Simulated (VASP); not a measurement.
Write the native input for VASP 6.6.1 that does the following.

```
Task                   : single point
Functional             : PBEsol
Potentials or basis    : VASP PAW PBE potentials, release 64 (La, Te)
Cutoff                 : 520 eV
k mesh                 : 8 × 8 × 8
Occupations            : gaussian, width 0.05 eV
Spin                   : no spin polarisation
Dipole correction      : no
Further INCAR settings : ALGO = Normal; EDIFF = 1e-06; NBANDS = 16
```

The structure of LaTe lies in POSCAR:

```
LaTe
1.0
    0.0000000000      3.2216676998      3.2216676998
    3.2216676998      0.0000000000      3.2216676998
    3.2216676998      3.2216676998      0.0000000000
La Te
1 1
Direct
    0.5000000000      0.5000000000      0.5000000000
    0.0000000000      0.0000000000      0.0000000000
```

The cell comes from a database or a generator and needn't be the stable form of this composition.

These files were run (other wordings do the same):

INCAR

```
PREC     = Accurate       # precision mode
ENCUT    = 520            # plane-wave cutoff, eV
EDIFF    = 1E-6           # SCF threshold, eV
ISMEAR   = 0              # smearing method
SIGMA    = 0.05           # smearing width, eV
LREAL    = F              # projectors in reciprocal space
LASPH    = T              # aspherical terms in the spheres
NELM     = 80             # most SCF steps
ALGO     = Normal         # electronic algorithm
ISIF     = 2              # what is computed and relaxed
LWAVE    = F              # write WAVECAR
LCHARG   = F              # write CHGCAR
GGA      = PS             # functional
NBANDS   = 16             # bands
```

KPOINTS

```
Automatic mesh
0
Gamma
  8 8 8
```

Potentials or basis: VASP PAW PBE potentials, release 64 (La, Te).

Command:

```sh
$ cat potpaw_PBE.64/La/POTCAR potpaw_PBE.64/Te/POTCAR > POTCAR
$ mpirun -np 1 vasp_std > vasp.out
```

Results of the run:

```
Pressure               : -1.4 GPa
Band gap on the k mesh : none (metal or under the smearing width)
```

Caveat: the PAW data sets were made with another functional, which shifts forces and pressure a little.

It took 59 s on 1 thread of AMD EPYC 7R43 64-Core Processor (Zen 3), with other jobs on the host, peak memory 0.2 GiB.
